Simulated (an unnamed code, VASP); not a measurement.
# SiTe: VASP beside the unnamed code, part 2 of 2

Wanted: the spread between two codes on one cell, functional and k mesh. The cell is generated by rule, not measured, and may not be a known phase. The cell is taken from a series of runs on this material, whose earlier steps may have relaxed, scaled, displaced or heated it; both programs get it as it stands.

VASP 6.6.1 and the unnamed code.

So far: Set-up; VASP: zone-centre phonons, PBEsol.

The structure was built from a prototype and need not be the compound's stable phase.

## (3) the unnamed code: zone-centre phonons, PBEsol

Level of this step: the unnamed code beside VASP: Kohn-Sham DFT, plane waves, PBEsol (unnamed code).

The unnamed code runs on its default PAW (the set named soft_2) files.

The same cell, functional, mesh and smearing now go to the unnamed code, which takes its cutoff from its data sets.

input.yaml reads:

```yaml
crystal:
  lattice:
    - [0.0, 3.2312224336, 3.2312224336]
    - [3.2312224336, 0.0, 3.2312224336]
    - [3.2312224336, 3.2312224336, 0.0]
  atoms:
    - { symbol: Si, position: [0.0, 0.0, 0.0] }
    - { symbol: Te, position: [0.75, 0.75, 0.75] }
kpoints:
  mp_grid: { grid: [12, 12, 12] }
hamiltonian:
  xc: pbesol
scf:
  occupations: { method: methfessel_paxton, width: 0.15 }
output:
  eigenvalues: true
phonons:
  method: dfpt
  qmesh: [4, 4, 4]
  temperatures: { t_max: 1000, t_step: 50 }
  qpath:
    path:
      - [[0.0, 0.0, 0.0], [-0.5, -0.5, 0.0], [-0.375, -0.375, 0.25]]
      - [[-0.375, 0.0, 0.375], [0.0, 0.0, 0.0], [0.0, 0.0, 0.5], [-0.5, -0.25, 0.25], [-0.5, -0.5, 0.0]]
    npoints: 10
```

Started as:

```bash
dft run input.yaml --threads 4 --pin off --max-ram 8192MiB --backend cpu --events-out ev --progress --plain --runs-dir out
```

Numbers of over 12 decimals in the logs are rounded to 6 here.

Output:

```text
Warning: phonons: the dynamical matrix that this run interpolates holds no multipole term above the dipole-dipole one, and a site of this crystal is no centre of inversion, so its interpolated transverse optical and acoustic branches and sound speeds can stay off near Gamma, and the density of states and the thermodynamics with them. What a run solves at a wave vector of phonons.qpoints, Gamma apart, where the deck admits one, is free of this, and under fd what a larger phonons.supercell samples
Engine: dft, aarch64-unknown-linux-gnu
Pseudopotentials: kind: paw
Pseudopotential: Si, paw, valence charge 4, recommended cutoff 420 eV (normal), Si.paw
Pseudopotential: Te, paw, valence charge 16, recommended cutoff 420 eV (normal), Te.paw
Functional definition: PBEsol
  exchange = pbesol_x
  correlation = pbesol_c
Crystal: 2 atoms, lattice volume = 67.473 Å³
Basis set: ecut = 420 eV, 1363 PW (Γ), exchange–correlation on 64×64×64 points (8 copies of the dense FFT grid, shifted against one another)
Bands: 14, of which v1, the nominal top of the filled ones, is band 10 counted from 1 (9 counted from 0)
Symmetry: 24 space group operations
k-points: 72 of 1728 (time reversal used)
Non-local potential: Si, projectors of the file, l = 0: 2, l = 1: 2, l = 2: 2
Non-local potential: Te, projectors of the file, l = 0: 2, l = 1: 2, l = 2: 2, l = 3: 2
PAW form: soft (Blöchl's): semilocal exchange-correlation on the pseudo side does not see the compensation charge
PAW frozen core: Si, regenerated for the run's functional, and the local potential with it (the file was generated under x = pbe(κ = 0.804, μ = 0.219515), c = pbe(β = 0.066725))
PAW frozen core: Te, regenerated for the run's functional, and the local potential with it (the file was generated under x = pbe(κ = 0.804, μ = 0.219515), c = pbe(β = 0.066725))
PAW one-centre angular grid: Si, 110 points (default); XC on 64 Gauss nodes
PAW one-centre angular grid: Te, 590 points (default); XC on 64 Gauss nodes
Initial density: superposition of atomic densities (neutral atoms: chi_scale 0, normalization atom), corrected by the library's trained network
Initial wavefunctions: pseudopotential atomic-orbital guess
Functional: x = pbesol(κ = 0.804, μ = 0.123457), c = pbesol(β = 0.046)
SCF iter   1: F=—  HF=-7521.813087 eV  |F-HF|=—  |Δ(HF+E_count)|=         —  Δρ=4.19e-3  dr2=2.66e-2  ethr=1.77e-3  ⟨swp⟩=5.8  Hψ=6180  notcnv=0
preconditioner: auto → Kerker (q_TF=auto, 2.228 Å⁻¹)  [metal: Δε(μ)=0.057 eV  Ē_g=8.473 eV  σ=0.150 eV  W_gap=0.31  n_scr=14 (ndim 8)  ℏωp=14.3 eV  f_vac=0.024  D(μ)=0.98/eV (n_scr^D=0)]
SCF iter   2: F=—  HF=-7521.807009 eV  |F-HF|=—  |Δ(HF+E_count)|=   6.08e-3  S|Δr|=    0.00e0  Δρ=2.00e-3  dr2=5.62e-3  ethr=1.33e-4  ⟨swp⟩=1.2  Hψ=1601  notcnv=0
SCF iter   3: F=—  HF=-7521.805497 eV  |F-HF|=—  |Δ(HF+E_count)|=   1.51e-3  S|Δr|=    0.00e0  Δρ=3.67e-4  dr2=9.98e-5  ethr=2.81e-5  ⟨swp⟩=2.4  Hψ=1311  notcnv=0
SCF iter   4: F=—  HF=-7521.805476 eV  |F-HF|=—  |Δ(HF+E_count)|=   2.09e-5  S|Δr|=    0.00e0  Δρ=1.77e-4  dr2=2.66e-5  ethr=4.99e-7  ⟨swp⟩=2.8  Hψ=1808  notcnv=0
SCF iter   5: F=—  HF=-7521.805478 eV  |F-HF|=—  |Δ(HF+E_count)|=   2.72e-6  S|Δr|=    0.00e0  Δρ=5.79e-5  dr2=3.99e-6  ethr=1.33e-7  ⟨swp⟩=2.0  Hψ=1732  notcnv=0
SCF iter   6: F=—  HF=-7521.805480 eV  |F-HF|=—  |Δ(HF+E_count)|=   1.50e-6  S|Δr|=    0.00e0  Δρ=1.70e-5  dr2=2.17e-7  ethr=2.00e-8  ⟨swp⟩=2.0  Hψ=1733  notcnv=0
SCF iter   7: F=—  HF=-7521.805480 eV  |F-HF|=—  |Δ(HF+E_count)|=   3.19e-7  S|Δr|=    0.00e0  Δρ=3.61e-6  dr2=1.15e-8  ethr=1.08e-9  ⟨swp⟩=2.0  Hψ=1736  notcnv=0
SCF iter   8: F=—  HF=-7521.805480 eV  |F-HF|=—  |Δ(HF+E_count)|=   3.02e-8  S|Δr|=    0.00e0  Δρ=8.25e-7  dr2=1.09e-9  ethr=5.74e-11  ⟨swp⟩=2.0  Hψ=1387  notcnv=0
SCF iter   9: F=—  HF=-7521.805480 eV  |F-HF|=—  |Δ(HF+E_count)|=   1.09e-9  S|Δr|=    0.00e0  Δρ=3.14e-7  dr2=1.57e-10  ethr=5.45e-12  ⟨swp⟩=2.0  Hψ=1301  notcnv=0
SCF iter  10: F=-7521.805480 eV  HF=-7521.805480 eV  |F-HF|=1.00e-11  |Δ(HF+E_count)|=  1.45e-10  S|Δr|=    0.00e0  Δρ=8.27e-8  dr2=6.20e-12  ethr=1.00e-12  ⟨swp⟩=5.0  Hψ=4740  notcnv=0
SCF 1 converged in 10 iterations: F = -7521.805480 eV  dr2 = 6.20e-12
  greatest PAW one-centre occupation: 0.998 electrons in one spin orbital (limit 2), on the Te atom at site 1 (counted from 0), in its partial waves of l = 2
Initial density: read from a saved state, or passed on in memory by an earlier SCF of this step, an earlier step, the calling program or the single point that the run made first
iter 1 solved again at ethr=1.07e-7 eV; its pass at ethr=3.10e-3 eV (dr2=2.13e-5 eV) is discarded
SCF iter   1: F=—  HF=-7521.805481 eV  |F-HF|=—  |Δ(HF+E_count)|=         —  Δρ=4.88e-7  dr2=6.91e-11  ethr=1.07e-7  ⟨swp⟩=3.7  Hψ=9264  notcnv=0
eigensolver tolerance schedule: the retry pair's looser diagonalisation over-reported the residual by 308337.24 of it (diagonalisation noise at an unbounded share of the residual, at the tolerance the schedule requests for it); recorded, not acted on — ethr = c·dr2/N_el stays at c = 1.0e-1
preconditioner: auto → Kerker (q_TF=auto, 2.228 Å⁻¹)  [metal: Δε(μ)=0.079 eV  Ē_g=8.455 eV  σ=0.150 eV  W_gap=0.42  n_scr=14 (ndim 8)  ℏωp=14.3 eV  f_vac=0.022  D(μ)=1.03/eV (n_scr^D=0)]
[...]
NSCF: frozen V_eff on 163 k-points
DFPT response loops at q = (0, 0, 0) (fractional): preconditioner auto → Kerker (q_TF=auto, 2.228 Å⁻¹) (partly filled bands, converged f_vac=0.022); β = 1.00, the filter's whole step (`scf.mixing.beta` (0.50) is not read by the response loops under this deck's `scf.mixing.preconditioner`; to damp them name `kerker` or `kerker_dos`, under which they read `scf.mixing.beta`, and type it under 1.00, their step now; both keys bind the ground state too); Broyden in place of MSR1
NSCF: frozen V_eff on 1872 k-points
DFPT response loops at q = (0, 0, 0.25) (fractional): mixed as the last ones told, above
NSCF: frozen V_eff on 952 k-points
DFPT response loops at q = (0, 0, -0.5) (fractional): mixed as the last ones told, above
NSCF: frozen V_eff on 1020 k-points
DFPT response loops at q = (0, 0.25, 0.25) (fractional): mixed as the last ones told, above
NSCF: frozen V_eff on 3456 k-points
DFPT response loops at q = (0, 0.25, -0.5) (fractional): mixed as the last ones told, above
NSCF: frozen V_eff on 1872 k-points
DFPT response loops at q = (0, 0.25, -0.25) (fractional): mixed as the last ones told, above
NSCF: frozen V_eff on 560 k-points
DFPT response loops at q = (0, -0.5, -0.5) (fractional): mixed as the last ones told, above
NSCF: frozen V_eff on 1020 k-points
DFPT response loops at q = (0.25, -0.5, -0.25) (fractional): mixed as the last ones told, above
SCF converged after 10 iterations
Stability not checked: this state was not tested for a lower state beside it, because cold or Methfessel-Paxton smearing, or corrected tetrahedra, fill the levels in a way that the test cannot read (fill_not_monotonic; see scf.lower_state_search)
Free energy (F): -7521.805480 eV
Harris-Foulkes:  -7521.805480 eV  (|F-HF|=1.00e-11)
Internal energy: -7521.804710 eV  (E = F + TS)
E sigma→0 (E₀):  -7521.805288 eV
Entropy (-TS):   -0.000770 eV (-0.385 meV/atom)
Fermi energy:    5.826014 eV
--- Per-component energies (eV) ---
  E_band       = -312.511617
  E_kinetic    = 216.650038
  E_local      = -1672.467225  (includes V_loc(G=0)·N_el)
  E_nonlocal   = -281.071445
  E_hartree    = 977.169346
  E_xc         = -176.383069
  E_vxc        = -148.567690  (∫ρ·V_xc dr)
  E_paw        = -5082.371329  (= ΣΔE_a)
  E_vpaw       = -381.393765  (= ΣTr[D̂ρ^β])
  E_aug_tail   = -0.000191  (compensation charges beyond the density's cutoff)
  E_ewald      = -1503.737211
  E_core_change = 0.406376  (= ΣΔE_core)
  E_smearing   = -0.000770  (= −TS)
  E_closure    = 0.000000  (closes the sum)
  Σ components = -7521.805480   (vs F -7521.805480, Δ=0.00e0)
--- Band table (eV; the first three rows and the last of 72) ---
  k-point 0: bands = [... 6 lower, 1.5184, 3.3389, 3.3389, 3.3389, 6.3593, 6.3593, 6.3593, 10.0970]
  k-point 1: bands = [... 6 lower, 1.1079, 3.2727, 3.2727, 3.5717, 6.4643, 6.4656, 6.4656, 10.3628]
  k-point 2: bands = [... 6 lower, 0.3073, 3.1117, 3.1117, 3.8093, 6.7242, 6.7242, 6.9002, 10.9864]
  k-point 71: bands = [... 6 lower, -2.3137, 1.2753, 1.4548, 6.4066, 7.1517, 8.0394, 8.4801, 11.8363]
--- Phonons (Γ-DFPT): 2 representative perturbations + reference (Σ response iterations 6) ---
  ASR residual: 1.029e-6 → 0.000e0 eV/Å²; symmetrization residual: 1.429e-5 eV/Å²
  ASR residual per site (eV/Å²): 1.03e-6 5.96e-7
  Γ frequencies (cm⁻¹): 0.00 0.00 0.00 196.20 196.20 196.20
--- Phonons (arbitrary-q DFPT): 8 irreducible q on the 4×4×4 mesh ---
  q = [0.0000, 0.0000, 0.0000] (star 1, of the zone-centre solve; hermiticity 8.77e-6, symmetrization 2.05e-12): -0.00 0.00 0.00 196.20 196.20 196.20
  q = [0.0000, 0.0000, 0.2500] (star 8, 2 solved perturbations on 936 of 1728 k-point pairs; hermiticity 2.84e-6, symmetrization 1.14e-11): -31.65 -31.65 14.61 177.19 177.19 191.63
  q = [0.0000, 0.0000, -0.5000] (star 4, 2 solved perturbations on 476 of 1728 k-point pairs; hermiticity 1.30e-5, symmetrization 9.04e-7): -23.56 -23.56 19.48 166.71 166.71 202.14
  q = [0.0000, 0.2500, 0.2500] (star 6, 4 solved perturbations in 1608 linear systems a pass and spin channel, the states on 510 of 1728 k-point pairs; hermiticity 7.17e-6, symmetrization 9.77e-13): -54.51 -54.51 47.43 152.17 152.17 180.70
  q = [0.0000, 0.2500, -0.5000] (star 24, 4 solved perturbations in 5328 linear systems a pass and spin channel, the states on 1728 of 1728 k-point pairs; hermiticity 7.93e-6, symmetrization 4.02e-9): -53.40 -37.37 58.53 144.14 146.37 192.14
  q = [0.0000, 0.2500, -0.2500] (star 12, 4 solved perturbations in 2892 linear systems a pass and spin channel, the states on 936 of 1728 k-point pairs; hermiticity 9.72e-6, symmetrization 1.10e-12): -63.29 -32.19 61.49 151.81 158.16 201.99
  q = [0.0000, -0.5000, -0.5000] (star 3, 4 solved perturbations in 886 linear systems a pass and spin channel, the states on 280 of 1728 k-point pairs; hermiticity 8.39e-6, symmetrization 1.08e-9): -47.98 -47.98 60.45 110.04 110.04 159.26
  q = [0.2500, -0.5000, -0.2500] (star 6, 4 solved perturbations in 1544 linear systems a pass and spin channel, the states on 510 of 1728 k-point pairs; hermiticity 8.08e-6, symmetrization 2.98e-6): -63.04 -28.91 68.77 126.12 127.98 190.70
  sum rule: each row above includes the acoustic sum rule's correction from the zone centre's row sums; it moved no ω² by more than (0.10 cm⁻¹)²
  mesh force constants: q→R imaginary residual 3.95e-18; ASR residual 1.029e-6 → 0.000e0 eV/Å²; symmetrization residual 1.776e-15 eV/Å²
  interpolated dispersion: 62 rows × 6 modes
  density of states and harmonic sums: on the 20×20×20 q-mesh, interpolated from the force constants of a 4×4×4 supercell (no non-analytic term)
  largest difference from the sums on the solved wave vectors: F 4.88e-3 eV, S 7.27e-6 and C_V 1.33e-6 eV/K
  zero-point energy: 0.033833 eV/cell   skipped modes (ω ≤ 0): 513, of them read as no rigid motion or as one in doubt: 510 (2.000e0 modes/cell left out, lowest -63.98 cm⁻¹)   left out of the sums: 3.33e-1 of the cell's modes: C_V's classical limit lies that fraction below 3 k_B per atom; for a crystal, a wire or a layer, F and S can be off by more, and a phonons.interpolated_qmesh denser along its periods is the remedy for the sampling
```

It took 4.4 min on 4 threads of Arm Neoverse V2, shared host; peak memory 3.5 GiB.

## (4) Differences

Known differences besides the potentials themselves: VASP's run holds the zone centre alone; the data sets hold 20 valence electrons in the unnamed code (on its default PAW (the set named soft_2) files) and 10 in VASP; the cutoff is 420 eV in the unnamed code and 500 eV in VASP; the unnamed code makes its cores anew for this functional, VASP keeps those of its PBE data sets. Total energies have different zeros and are not compared.

Both answers:

```tsv
quantity	unnamed code	VASP	difference
optical mode 1 to 3 (cm⁻¹)	196.2	197.2	-0.50 %
```

Modes are paired by rising frequency, not by their patterns, so a pair may set unlike modes beside each other; they are those without the splitting of longitudinal modes.

## (5) What came out

```yaml
r_m_s_difference_of_the_optical_zone_centre_modes_each_program_s_sorted_by_frequency_zone_centre_phonons_pbesol: 0.98 cm⁻¹
```

The r.m.s. difference of the optical zone-centre modes, each program's sorted by frequency is 0.98 cm⁻¹ (zone-centre phonons, PBEsol). The data sets hold unlike numbers of valence electrons (20 in the unnamed code and 10 in VASP), so part of the differences may come from the potentials. Such differences can come from data sets, numerical settings and the points named under the comparisons, not from the functional's error against experiment.

[Lines on the potential files, build, host, timing and source positions are cut from VASP's logs without a mark.]

[Logs are printed without paths, hosts, clocks, repeated set-up lines and the standing remarks that a program may print on its own settings, such as how far it seeks lower states.]

[Hosts, paths, dates, database ids (printed as entryN), source tags and the programs' standing remarks are cut or masked in the printed files.]

[VASP runs that did not converge can be left out without a line of their own.]
